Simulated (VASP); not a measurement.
# Settings for Pd: molecular dynamics at constant energy

Pd, Fm-3m (no. 225), 8 atoms in the cell. LDA, molecular dynamics; PAW potentials Pd (LDA set). VASP 6.6.1.

Wanted: spread of the conserved energy within 1 meV/atom; rise of the mean potential energy above the start within 2 meV/atom; mean pressure within 0.5 GPa.

Ensemble: NVE; Temperature set (K): 600.

POSCAR:
```
Pd
1.0
    0.0000000000      3.8930000000      3.8930000000
    3.8930000000      0.0000000000      3.8930000000
    3.8930000000      3.8930000000      0.0000000000
Pd
8
Direct
    0.0000000000      0.0000000000      0.0000000000
    0.0000000000      0.0000000000      0.5000000000
    0.0000000000      0.5000000000      0.0000000000
    0.0000000000      0.5000000000      0.5000000000
    0.5000000000      0.0000000000      0.0000000000
    0.5000000000      0.0000000000      0.5000000000
    0.5000000000      0.5000000000      0.0000000000
    0.5000000000      0.5000000000      0.5000000000
```

The series start from Time step (fs): 4; Electronic threshold (eV): 1e-5; Cutoff (eV): 250; k mesh: 3 × 3 × 3; Precision and projection: Accurate, reciprocal space; Electronic algorithm: Normal; Extrapolation between steps: IWAVPR 12, NELMIN 4. Each series keeps the choices made before it, and each single choice may use up half of a tolerance.

## Time step (fs)

| Time step (fs) | Spread of the conserved energy (meV/atom) | Rise of the mean potential energy above the start (meV/atom) | Mean pressure (GPa) | Time (s) |
|---|---|---|---|---|
| 12 | 2.5 | 33.2 | -11.83 | 58 |
| 8 | 1.0 | 32.8 | -11.87 | 68 |
| 6 | 0.6 | 32.8 | -11.88 | 79 |
| 4 | 0.3 | 32.9 | -11.87 | 115 |
| 2 (reference) | 0.1 | 33.0 | -11.87 | 193 |

Chosen: 4, the loosest value from which every tighter one stays within half of the tolerance.

## Electronic threshold (eV)

| Electronic threshold (eV) | Spread of the conserved energy (meV/atom) | Rise of the mean potential energy above the start (meV/atom) | Mean pressure (GPa) | Time (s) |
|---|---|---|---|---|
| 0.001 | 0.5 | 32.9 | -11.87 | 99 |
| 0.0001 | 0.5 | 33.0 | -11.87 | 98 |
| 1e-5 | 0.3 | 32.9 | -11.87 | 115 |
| 1e-6 | 0.2 | 32.9 | -11.87 | 114 |
| 1e-7 (reference) | 0.3 | 32.9 | -11.87 | 147 |

Chosen: 0.001.

## Cutoff (eV)

| Cutoff (eV) | Spread of the conserved energy (meV/atom) | Rise of the mean potential energy above the start (meV/atom) | Mean pressure (GPa) | Time (s) |
|---|---|---|---|---|
| 190 | 0.5 | 34.4 | -99.83 | 88 |
| 230 | 0.5 | 33.0 | -22.96 | 88 |
| 250 | 0.5 | 32.9 | -11.87 | 99 |
| 290 | 0.4 | 32.9 | -7.92 | 115 |
| 330 | 0.4 | 32.9 | -8.79 | 201 |
| 370 (reference) | 0.4 | 32.9 | -8.78 | 208 |

Chosen: 330.

## k mesh

| k mesh | Spread of the conserved energy (meV/atom) | Rise of the mean potential energy above the start (meV/atom) | Mean pressure (GPa) | Time (s) |
|---|---|---|---|---|
| 1 × 1 × 1 | no result | no result | no result | 43 |
| 3 × 3 × 3 | 0.4 | 32.9 | -8.79 | 201 |
| 4 × 4 × 4 | 0.2 | 32.9 | -7.16 | 947 |
| 5 × 5 × 5 (reference) | 0.3 | 32.9 | -7.52 | 450 |

Chosen: 5 × 5 × 5; the next looser run already misses, so convergence isn't shown beyond this value.

## Precision and projection

| Precision and projection | Spread of the conserved energy (meV/atom) | Rise of the mean potential energy above the start (meV/atom) | Mean pressure (GPa) | Time (s) |
|---|---|---|---|---|
| Accurate, reciprocal space | 0.3 | 32.9 | -7.52 | 450 |
| Accurate, Auto | 0.3 | 33.1 | -7.53 | 1081 |
| Normal, Auto | 0.5 | 33.7 | -7.51 | 273 |
| Single, Auto | 0.3 | 33.1 | -7.53 | 1170 |
| Low, On | 36.2 | 57.3 | -14.74 | 284 |

Chosen: Normal, Auto, the fastest of those that stay within half of the tolerance.

## Electronic algorithm

| Electronic algorithm | Spread of the conserved energy (meV/atom) | Rise of the mean potential energy above the start (meV/atom) | Mean pressure (GPa) | Time (s) |
|---|---|---|---|---|
| Normal | 0.5 | 33.7 | -7.51 | 273 |
| Fast | 0.5 | 33.2 | -7.51 | 272 |
| VeryFast | 1.0 | 33.1 | -7.53 | 295 |
| All | 2.5 | 34.3 | -7.50 | 350 |

Chosen: Normal; no other choice that stays within half of the tolerance saves 30 % of the time.

## Extrapolation between steps

| Extrapolation between steps | Spread of the conserved energy (meV/atom) | Rise of the mean potential energy above the start (meV/atom) | Mean pressure (GPa) | Time (s) |
|---|---|---|---|---|
| IWAVPR 12, NELMIN 4 | 0.5 | 33.7 | -7.51 | 273 |
| NELMIN 2 | 0.8 | 33.6 | -7.51 | 280 |
| MAXMIX 40 | 0.5 | 33.7 | -7.51 | 285 |
| IWAVPR 11 | 0.7 | 33.5 | -7.49 | 350 |
| IWAVPR 0 | 8.2 | 31.5 | -7.63 | 609 |
| IWAVPR 13 | 3.6 | 34.8 | -7.41 | 403 |

Chosen: IWAVPR 12, NELMIN 4.

## All choices together

| Input | Spread of the conserved energy (meV/atom) | Rise of the mean potential energy above the start (meV/atom) | Mean pressure (GPa) | Time (s) |
|---|---|---|---|---|
| defaults with a 3 fs step (naive) | no result | no result | no result | 38 |
| chosen settings | 0.5 | 33.7 | -7.51 | 273 |
| reference settings throughout | 0.0 | 33.0 | -7.51 | 1475 |

The chosen settings stay within the tolerance of the reference run, but the reference itself isn't shown to be converged in: k mesh.

## The input

INCAR:
```
  GGA = CA
  PREC = Normal
  ENCUT = 330
  EDIFF = 0.001
  NELMIN = 4
  NELM = 60
  ALGO = Normal
  LREAL = Auto
  LASPH = True
  ISMEAR = -1
  SIGMA = 0.05
  ISYM = 0
  LWAVE = False
  LCHARG = False
  IBRION = 0
  NSW = 40
  POTIM = 4.0
  TEBEG = 600
  MDALGO = 1
  ANDERSEN_PROB = 0.0
  ISIF = 2
  RANDOM_SEED = 159633 0 0
  KPAR = 4
```

KPOINTS:
```
Automatic mesh
0
Gamma
  5 5 5
  0 0 0
```

Commands:
```
cat potpaw_LDA.64/Pd/POTCAR > POTCAR
mpirun -np 4 vasp_std > vasp.out
```

Limits: 160 fs of 8 atoms are too short for converged averages; the cell is only 4.5 Å across, so each atom moves in step with near copies of itself.

The chosen input took VASP 6.6.1 273 s on 4 cores (Intel Xeon Platinum 8375C @ 2.90GHz (Ice Lake)), a shared host.

## An input that fails: electronic threshold far too loose

It runs to its end, but against the starting run it is off by 15.1 meV/atom in the spread of the conserved energy, 6.5 meV/atom in the rise of the mean potential energy above the start, 0.34 GPa in the mean pressure.

Changed tags against the starting input:
```
- EDIFF = 1e-05
- NELMIN = 4
+ EDIFF = 0.1
```
